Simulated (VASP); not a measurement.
Calculation: PBE GGA, VASP's PBE PAW potentials (set 64) (plane waves; VASP).

VASP input:

File POSCAR:
```
SnO
3.7704460
  1.0000000000   0.0000000000   0.0000000000
  0.0000000000   0.9795424732   0.0000000000
  0.0000000000   0.0000000000   1.2694301947
Sn O
2 2
Cart
  0.5000000000   0.0000000000   0.9673058084
  0.0000000000   0.4897712366   0.3021243863
  0.5000000000   0.4897712366   0.0000000000
  0.0231160000   0.0000000000   0.0000000000
```

**INCAR**
```
ALGO=Normal
EDIFF=1E-6
ENCUT=520
GGA=PE
ISIF=2
ISMEAR=0
LASPH=.TRUE.
LCHARG=.FALSE.
LMAXMIX=4
LREAL=.FALSE.
LWAVE=.FALSE.
NELM=100
PREC=Accurate
SIGMA=0.05
SYSTEM=SnO
```

File KPOINTS:
```
Automatic mesh
0
Gamma
9 11 7
0 0 0
```

POTCAR, in this order: Sn_d O (PBE.64 set). Program: vasp_std.

Gaps are read on the run's mesh, which can miss a band edge. Unless said otherwise, spin-orbit coupling is left out, though it shifts the bands of the heavy elements here.

Q: What does the run give for the energy per atom (σ→0), pressure, largest force, band gap (on the k-mesh)?

A: 
```yaml
energy per atom (σ→0): -5.617 eV/atom
band gap (on the k-mesh): none (metal, semimetal or under 0.01 eV)
pressure: 10.56 GPa
largest_force: 1.335 eV/Å
```

### OSZICAR
```
...
DAV:   9    -0.224675911267E+02    0.23360E-01   -0.19330E-01 14424   0.478E+00    0.247E-01
DAV:  10    -0.224694388319E+02   -0.18477E-02   -0.20423E-02 13504   0.137E+00    0.185E-01
DAV:  11    -0.224687420442E+02    0.69679E-03   -0.57540E-03 14752   0.827E-01    0.313E-02
DAV:  12    -0.224688464557E+02   -0.10441E-03   -0.84640E-04 10104   0.183E-01    0.572E-02
DAV:  13    -0.224688000248E+02    0.46431E-04   -0.19318E-04 13616   0.175E-01    0.105E-02
DAV:  14    -0.224688011438E+02   -0.11190E-05   -0.20354E-05  9968   0.328E-02    0.641E-03
DAV:  15    -0.224688002913E+02    0.85251E-06   -0.53143E-06 10664   0.181E-02
   1 F= -.22468800E+02 E0= -.22468612E+02  d E =-.376658E-03
```

The compound is SnO in a distorted litharge structure: the tetragonal cell is strained so that a and b differ, and one O atom is moved off its site along a. Neither the cell nor the atoms were relaxed, so the force and pressure are those of this distorted cell, not of equilibrium SnO. The run is one of a series of settings (KPOINTS 9×11×7 Γ-centred mesh against the base run), some of them coarse on purpose.
